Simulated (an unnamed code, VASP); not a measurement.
# PtSe2 in two plane-wave programs, part 2 of 2

One calculation is typed for both programs; each brings its own data sets. How far apart do they land? The cell is taken from a series of runs on this material, whose earlier steps may have relaxed, scaled, displaced or heated it; both programs get it as it stands.

VASP 6.6.1 and the unnamed code.

So far: The structure; VASP: zone-centre phonons, PBE, pair 1.

### Step 3. The unnamed code: zone-centre phonons, PBE, pair 1

Level of this step: the unnamed code beside VASP: Kohn-Sham DFT, plane waves, PBE (unnamed code).

The unnamed code runs on its PAW soft_1 files.

The same cell, functional and mesh now go to the unnamed code, which takes its cutoff from its data sets.

input.yaml reads:

```yaml
crystal:
  lattice:
    - [3.785637032, 0.0, 0.0]
    - [-1.892818516, 3.2784578392, 0.0]
    - [0.0, 0.0, 29.9272]
  atoms:
    - { symbol: Pt, position: [0.0, 0.0, 0.3341441899] }
    - { symbol: Se, position: [0.3333333333, 0.6666666667, 0.3771639509] }
    - { symbol: Se, position: [0.6666666667, 0.3333333333, 0.2911244289] }
  periodic: [true, true, false]
kpoints:
  mp_grid: { grid: [9, 9, 1] }
hamiltonian:
  xc: pbe
  pseudopotentials: { kind: paw, paw: { folder: soft_1 } }
scf:
  occupations: { method: fixed }
output:
  eigenvalues: true
phonons:
  method: dfpt
```

Run with:

```bash
$ dft run input.yaml --threads 4 --pin off --max-ram 16384MiB --backend cpu --events-out ev --progress --plain --runs-dir out
```

Numbers of over 12 decimals in the logs are rounded to 6 here.

The log of the run:

```text
Warning: crystal.symmetry: narrowed to the stabiliser of the run's FFT grids — unitary ops 12 → 6. A phonons.method: dfpt run fills in the rows of the dynamical matrix that it does not solve by its symmetry operations, which is exact only for operations that map its FFT grids onto themselves: filled in by any other, the frequencies could depend on the order in which like atoms are typed, or, by more than the grids' own error, on where the crystal sits among the grids' points. Excluded: 6 operations. The run can therefore solve more perturbations, solve them on more k-points, or both, and cost more. [rest of the remark cut]
Engine: dft, aarch64-unknown-linux-gnu
Pseudopotentials: kind: paw
Pseudopotential: Pt, paw, valence charge 18, recommended cutoff 420 eV (normal), soft_1/Pt.paw
Pseudopotential: Se, paw, valence charge 16, recommended cutoff 420 eV (normal), soft_1/Se.paw
Functional definition: PBE
  parameter kappa = 0.804
  parameter beta = 0.066725
  exchange = pbe_x(kappa = kappa, mu = beta*pi^2/3)
  correlation = pbe_c(beta = beta)
Crystal: 3 atoms, lattice volume = 371.428 Å³
Basis set: ecut = 420 eV, 7265 PW (Γ), exchange–correlation on 54×54×432 points (8 copies of the dense FFT grid, shifted against one another)
Bands: 30, of which v1, the nominal top of the filled ones, is band 25 counted from 1 (24 counted from 0)
Symmetry: 12 space group operations
k-points: 25 of 81 (irreducible under 2 space group operations, time reversal used)
Non-local potential: Pt, projectors of the file, l = 0: 3, l = 1: 2, l = 2: 2, l = 3: 1
Non-local potential: Se, projectors of the file, l = 0: 2, l = 1: 2, l = 2: 3, l = 3: 1
PAW form: soft (Blöchl's): semilocal exchange-correlation on the pseudo side does not see the compensation charge
PAW one-centre angular grid: Pt, 590 points (default); XC on 64 Gauss nodes
PAW one-centre angular grid: Se, 590 points (default); XC on 64 Gauss nodes
Initial density: superposition of atomic densities (neutral atoms: chi_scale 0, normalization atom)
Initial wavefunctions: pseudopotential atomic-orbital guess
Functional: x = pbe(κ = 0.804, μ = 0.219515), c = pbe(β = 0.066725)
SCF iter   1: F=—  HF=-23464.882872 eV  |F-HF|=—  |Δ(HF+E_count)|=         —  Δρ=3.33e-2  dr2=4.62e0  ethr=3.10e-3  ⟨swp⟩=6.1  Hψ=3127  notcnv=0  defer=73
preconditioner: auto → Resta (q_TF=auto, 1.953 Å⁻¹)  ε∞=2.0  [insulator: Δε(μ)=1.582 eV  Ē_g=9.190 eV  n_scr=36 (ndim 8)  ℏωp=9.0 eV  f_vac=0.789  ε∞_Penn≈2.0  vacuum switching on, ρ_ref=6.1e-3 e/Å³]
SCF iter   2: F=—  HF=-23464.760369 eV  |F-HF|=—  |Δ(HF+E_count)|=   1.23e-1  Δρ=2.20e-2  dr2=3.64e0  ethr=3.10e-3  ⟨swp⟩=4.1  Hψ=2020  notcnv=0  defer=75
SCF iter   3: F=—  HF=-23464.080839 eV  |F-HF|=—  |Δ(HF+E_count)|=   6.80e-1  Δρ=7.96e-3  dr2=9.52e-2  ethr=3.10e-3  ⟨swp⟩=3.0  Hψ=1531  notcnv=0  defer=75
SCF iter   4: F=—  HF=-23464.064461 eV  |F-HF|=—  |Δ(HF+E_count)|=   1.64e-2  Δρ=7.46e-4  dr2=1.69e-3  ethr=1.90e-4  ⟨swp⟩=3.0  Hψ=1483  notcnv=0  defer=75
SCF iter   5: F=—  HF=-23464.064125 eV  |F-HF|=—  |Δ(HF+E_count)|=   3.36e-4  Δρ=2.40e-4  dr2=1.52e-4  ethr=3.38e-6  ⟨swp⟩=4.2  Hψ=1914  notcnv=0  defer=75
SCF iter   6: F=—  HF=-23464.064194 eV  |F-HF|=—  |Δ(HF+E_count)|=   6.98e-5  Δρ=5.94e-5  dr2=1.78e-5  ethr=3.05e-7  ⟨swp⟩=3.9  Hψ=1582  notcnv=0  defer=75
SCF iter   7: F=—  HF=-23464.064197 eV  |F-HF|=—  |Δ(HF+E_count)|=   2.31e-6  Δρ=1.69e-5  dr2=1.37e-6  ethr=3.56e-8  ⟨swp⟩=2.5  Hψ=1347  notcnv=0  defer=75
SCF iter   8: F=—  HF=-23464.064297 eV  |F-HF|=—  |Δ(HF+E_count)|=   9.99e-5  Δρ=6.05e-6  dr2=9.80e-8  ethr=2.74e-9  ⟨swp⟩=4.0  Hψ=1886  notcnv=0  defer=74
SCF iter   9: F=—  HF=-23464.064297 eV  |F-HF|=—  |Δ(HF+E_count)|=   7.00e-8  Δρ=1.66e-6  dr2=1.50e-8  ethr=1.96e-10  ⟨swp⟩=2.7  Hψ=1427  notcnv=0  defer=74
SCF iter  10: F=—  HF=-23464.064297 eV  |F-HF|=—  |Δ(HF+E_count)|=   3.51e-9  Δρ=1.90e-7  dr2=3.18e-10  ethr=2.99e-11  ⟨swp⟩=3.1  Hψ=1242  notcnv=0  defer=74
SCF iter  11: F=-23464.064297 eV  HF=-23464.064297 eV  |F-HF|=6.18e-11  |Δ(HF+E_count)|=  3.64e-10  Δρ=9.26e-8  dr2=4.97e-11  ethr=1.00e-12  ⟨swp⟩=26.6  Hψ=7392  notcnv=0
SCF 1 converged in 11 iterations: F = -23464.064297 eV  dr2 = 4.97e-11
  greatest PAW one-centre occupation: 1.000 electrons in one spin orbital (limit 2), on the Pt atom at site 0 (counted from 0), in its partial waves of l = 0
DFPT response loops at Γ: preconditioner auto → none (the input reference at scf.mixing.eps_inf says where Resta's filter doesn't serve); β = 0.50; Broyden in place of MSR1
SCF converged after 11 iterations
Free energy (F): -23464.064297 eV
Harris-Foulkes:  -23464.064297 eV  (|F-HF|=6.18e-11)
Internal energy: -23464.064297 eV  (E = F + TS)
E sigma→0 (E₀):  -23464.064297 eV
Fermi energy:    -5.768612 eV
--- Per-component energies (eV) ---
  E_band       = -1846.932238
  E_kinetic    = 814.844933
  E_local      = -119778.317365  (includes V_loc(G=0)·N_el)
  E_nonlocal   = -504.425101
  E_hartree    = 59383.369311
  E_xc         = -401.420729
  E_vxc        = -450.620696  (∫ρ·V_xc dr)
  E_paw        = -13744.505472  (= ΣΔE_a)
  E_vpaw       = -695.153470  (= ΣTr[D̂ρ^β])
  E_aug_tail   = 0.000368  (compensation charges beyond the density's cutoff)
  E_ewald      = 50766.389758
  E_smearing   = -0.000000  (= −TS)
  E_closure    = -0.000000  (closes the sum)
  Σ components = -23464.064297   (vs F -23464.064297, Δ=0.00e0)
--- Band table (eV; the first three rows and the last of 25) ---
  k-point 0: bands = [... 21 lower, -6.8722, -6.2364, -5.8066, -5.8066, -2.8436, -2.8436, -1.2604 (-1.2605°), -0.4760, ... 1 higher]
  k-point 1: bands = [... 21 lower, -7.3086, -6.0246, -5.8357, -5.8170, -3.5789, -3.0150, -0.8160 (-0.8161°), -0.2579, ... 1 higher]
  k-point 2: bands = [... 21 lower, -7.8094, -6.1420, -6.0483, -5.7965, -4.3851, -3.2099, -0.1137 (-0.1140°), 0.0301, ... 1 higher]
  k-point 24: bands = [... 21 lower, -7.9135, -7.2573, -6.9985, -5.9699, -4.1426, -3.6342, 0.2813 (0.2813°), 0.9106, ... 1 higher]
  ° read free of the cell's end (the report's vacuum.weakly_bound_levels)
--- Phonons (Γ-DFPT): 6 representative perturbations + reference, on 25 of 81 k-points (Σ response iterations 29) ---
  ASR residual: 3.878e-4 → 0.000e0 eV/Å²; symmetrization residual: 1.054e-4 eV/Å²
  The last average, over the group as it would stand without the narrowing to the FFT grids, took up to 7.544e-6 eV/Å² of the zone centre's force constants
  ASR residual per site (eV/Å²): 3.88e-4 9.68e-5 1.02e-4
  Γ frequencies (cm⁻¹): 0.00 0.00 0.00 168.86 168.86 194.33 208.57 208.57 221.02
  non-analytic LO–TO correction: not included (Born effective charges unavailable; polar crystals: no LO–TO splitting at Γ)
```

Wall time 56 s (4 threads of Arm Neoverse V2, shared host); peak memory 1.4 GiB.

In the SCF lines HF is the Harris–Foulkes energy and dr2 the Hartree energy of the density residual, in eV; the loop may stop once dr2 is under the threshold and the program's other checks hold. Hψ counts applications of the Hamiltonian.

### Step 4. Differences

Known differences besides the potentials themselves: fixed occupations in the unnamed code, narrow Gaussian smearing in VASP; the unnamed code cuts the interaction across the vacuum, VASP repeats the sheet without a dipole correction; the data sets hold 50 valence electrons in the unnamed code (on its PAW soft_1 files) and 22 in VASP; the cutoff is 420 eV in the unnamed code and 500 eV in VASP. Total energies have different zeros and are not compared.

The two programs side by side:

| quantity | unnamed code | VASP | difference |
| --- | --- | --- | --- |
| optical mode 1 to 2 (cm⁻¹) | 168.9 | 168.9 | -0.04 % |
| optical mode 3 (cm⁻¹) | 194.3 | 194.5 | -0.08 % |
| optical mode 4 to 5 (cm⁻¹) | 208.6 | 208.9 | -0.17 % |
| optical mode 6 (cm⁻¹) | 221.0 | 221.4 | -0.15 % |

Modes are paired by rising frequency, not by their patterns, so a pair may set unlike modes beside each other; they are those without the splitting of longitudinal modes. Where the cell holds vacuum, a pressure given here is an average over it and none of the material.

### Step 5. The unnamed code: zone-centre phonons, PBE, pair 2

Second derivatives magnify differences that forces hide, and they need a tight electronic threshold.

The cell is taken from a series of runs on this material, whose earlier steps may have relaxed, scaled, displaced or heated it; both programs get it as it stands.

input.yaml, the sections that differ from step 3:

```yaml
crystal:
  lattice:
    - [3.8231185868, 0.0, 0.0]
    - [-1.9115592934, 3.2459978606, 0.0]
    - [0.0, 0.0, 29.9272]
  atoms:
    - { symbol: Pt, position: [0.0, 0.0, 0.3341441899] }
    - { symbol: Se, position: [0.3352755788, 0.6705511576, 0.3771708472] }
    - { symbol: Se, position: [0.6647244212, 0.3294488424, 0.2911175326] }
  periodic: [true, true, false]
# kpoints, hamiltonian, scf, output, phonons: as in step 3
```

The log of the run:

```text
[...]
Crystal: 3 atoms, lattice volume = 371.392 Å³
Basis set: ecut = 420 eV, 7257 PW (Γ), exchange–correlation on 54×54×432 points (8 copies of the dense FFT grid, shifted against one another)
Bands: 30, of which v1, the nominal top of the filled ones, is band 25 counted from 1 (24 counted from 0)
Symmetry: 4 space group operations
[...]
k-point 24: bands = [... 21 lower, -7.9689, -7.2104, -7.0008, -5.9884, -4.1207, -3.6907, 0.3691 (0.3691°), 0.9059, ... 1 higher]
  ° read free of the cell's end (the report's vacuum.weakly_bound_levels)
[...]
ASR residual: 3.800e-4 → 0.000e0 eV/Å²; symmetrization residual: 2.055e-5 eV/Å²
[...]
ASR residual per site (eV/Å²): 3.80e-4 1.02e-4 9.58e-5
  Γ frequencies (cm⁻¹): 0.00 0.00 0.00 167.16 170.32 194.36 206.23 210.44 221.05
[...]
[key lines of the parts left out:]
SCF converged after 11 iterations
Free energy (F): -23464.060320 eV
Fermi energy:    -5.736958 eV
```

Elapsed: 76 s, on 4 threads of Arm Neoverse V2, shared host; peak memory 1.4 GiB.

### Step 6. VASP: zone-centre phonons, PBE, pair 2

The same cell, functional and mesh now go to VASP, with its own data sets.

INCAR reads:

```
SYSTEM = PtSe2
PREC = Accurate
ENCUT = 500
EDIFF = 1E-08
NELM = 120
ISMEAR = 0
SIGMA = 0.01
LREAL = .FALSE.
ALGO = Normal
GGA = PE
NBANDS = 17
LASPH = .TRUE.
LORBIT = 11
LWAVE = .FALSE.
LCHARG = .FALSE.
ISIF = 2
IBRION = 8
GGA_COMPAT = .FALSE.
EFERMI = MIDGAP
NELMDL = -8
KPAR = 2
```

POSCAR reads:

```
PtSe2
1.0
    3.8231185868      0.0000000000      0.0000000000
   -1.9115592934      3.2459978606      0.0000000000
    0.0000000000      0.0000000000     29.9272000000
Pt Se
1 2
Direct
    0.0000000000      0.0000000000      0.3341441899
    0.3352755788      0.6705511576      0.3771708472
    0.6647244212      0.3294488424      0.2911175326
```

KPOINTS reads:

```
Automatic mesh
0
Gamma
9 9 1
0 0 0
```

PAW data sets: Pt and Se (PBE family, release 64).

Run with:

```bash
$ mpirun -np 2 vasp_std
```

The log of the run:

```text
[... set-up lines as in an earlier step ...]
 entering main loop
       N       E                     dE             d eps       ncg     rms          rms(c)
DAV:   1     0.172413003961E+03    0.17241E+03   -0.65474E+03   850   0.870E+02
DAV:   2     0.521280021220E+01   -0.16720E+03   -0.15975E+03  1469   0.153E+02
DAV:   3    -0.148187672739E+02   -0.20032E+02   -0.19919E+02  1103   0.683E+01
DAV:   4    -0.151343077580E+02   -0.31554E+00   -0.31492E+00  1118   0.103E+01
[...]
DAV:  29    -0.142852076901E+02   -0.62956E-07    0.25295E-10   870   0.902E-05    0.481E-05
DAV:  30    -0.142852077436E+02   -0.53530E-07    0.12819E-10   789   0.844E-05    0.511E-05
DAV:  31    -0.142852077503E+02   -0.66300E-08    0.80116E-10   918   0.290E-05
   1 F= -.14285208E+02 E0= -.14285208E+02  d E =0.000000E+00
 Linear response reoptimize wavefunctions to high precision
DAV:   1    -0.142852077569E+02   -0.66220E-08    0.77174E-10   728   0.284E-05
DAV:   2    -0.142852077569E+02   -0.72760E-11    0.81368E-10   973   0.889E-06
 Linear response DOF=           6
 Linear response progress:
[...]
RMM:  12    -0.754115627396E-01   -0.11243E-07   -0.29474E-08  1542   0.142E-05    0.262E-06
RMM:  13    -0.754115734993E-01   -0.10760E-07   -0.24221E-08  1509   0.141E-05    0.111E-06
RMM:  14    -0.754115727174E-01    0.78191E-09   -0.49243E-09  1479   0.115E-05    0.875E-07
 first order change of Fermi-energy   0.68623E+00
 force on displaced ion       2 direction 2 :  -0.000  -7.782  -0.081
 Linear response progress:
  Degree of freedom:   6/  6
       N       E                     dE             d eps       ncg     rms          rms(c)
RMM:   1    -0.113959630119E+00   -0.11396E+00    0.53828E-02  1955   0.145E+00
RMM:   2    -0.112867466064E+00    0.10922E-02   -0.21340E-03  1377   0.246E-01    0.152E-01
RMM:   3    -0.112678387494E+00    0.18908E-03   -0.16188E-04  1518   0.592E-02    0.944E-02
RMM:   4    -0.112586920743E+00    0.91467E-04   -0.12998E-04  1531   0.593E-02    0.234E-02
[...]
RMM:  17    -0.112633819965E+00   -0.18176E-07   -0.13115E-07  1607   0.344E-05    0.273E-06
RMM:  18    -0.112633830022E+00   -0.10057E-07   -0.58831E-08  1586   0.249E-05    0.122E-06
RMM:  19    -0.112633837748E+00   -0.77264E-08   -0.35125E-08  1527   0.206E-05    0.603E-07
 first order change of Fermi-energy   0.17676E+00
 force on displaced ion       2 direction 3 :  -0.000  -0.082  -9.418
 Linear response finished
```

Parts of OUTCAR (step 6):

```text
  Total       -1.1219753     -0.3079434     -0.0179726      0.0000000     -0.0007501      0.0000000
  in kB       -4.8401831     -1.3284627     -0.0775337      0.0000000     -0.0032360      0.0000000
  external PRESSURE =      -2.0820598 kB  Pullay stress =       0.0000000 kB

 POSITION                                       TOTAL-FORCE (eV/Angst)
 -----------------------------------------------------------------------------------
      0.00000      0.00000     10.00000         0.000000      0.000000      0.000000
      0.00000      2.17661     11.28767        -0.000000     -0.000303     -0.001623
      1.91156      1.06939      8.71233         0.000000      0.000303      0.001623
 -----------------------------------------------------------------------------------
    total drift:                                0.000000     -0.000001     -0.000038

[... 2 further parts left out ...]
```

### Step 7. Side by side

What differs besides the data sets and the points named for the pairs above, as far as they apply: the data sets hold 50 valence electrons in the unnamed code (on its PAW soft_1 files) and 22 in VASP. Total energies have different zeros and are not compared.

The two programs side by side:

| quantity | unnamed code | VASP | difference |
| --- | --- | --- | --- |
| optical mode 1 (cm⁻¹) | 167.2 | 167.2 | -0.01 % |
| optical mode 2 (cm⁻¹) | 170.3 | 170.2 | +0.04 % |
| optical mode 3 (cm⁻¹) | 194.4 | 194.5 | -0.07 % |
| optical mode 4 (cm⁻¹) | 206.2 | 206.6 | -0.20 % |
| optical mode 5 (cm⁻¹) | 210.4 | 210.8 | -0.17 % |
| optical mode 6 (cm⁻¹) | 221.1 | 221.5 | -0.18 % |

Modes are paired by rising frequency, not by their patterns, so a pair may set unlike modes beside each other; they are those without the splitting of longitudinal modes. Where the cell holds vacuum, a pressure given here is an average over it and none of the material.

### Step 8. Summary of results

| Quantity | Value |
| --- | --- |
| r.m.s. difference of the optical zone-centre modes, each program's sorted by frequency (zone-centre phonons, PBE, pair 1) | 0.25 cm⁻¹ |
| r.m.s. difference of the optical zone-centre modes, each program's sorted by frequency (zone-centre phonons, PBE, pair 2) | 0.29 cm⁻¹ |

What this shows: The r.m.s. difference of the optical zone-centre modes, each program's sorted by frequency is 0.25 cm⁻¹ (zone-centre phonons, PBE, pair 1). The data sets hold unlike numbers of valence electrons (50 in the unnamed code and 22 in VASP), so part of the differences may come from the potentials. Such differences can come from data sets, numerical settings and the points named under the comparisons, not from the functional's error against experiment.

[Lines on the potential files, build, host, timing and source positions are cut from VASP's logs without a mark.]

[Logs are printed without paths, hosts, clocks, repeated set-up lines and the standing remarks that a program may print on its own settings, such as how far it seeks lower states.]

[Hosts, paths, dates, database ids (printed as entryN), source tags and the programs' standing remarks are cut or masked in the printed files.]

[VASP runs that did not converge can be left out without a line of their own.]
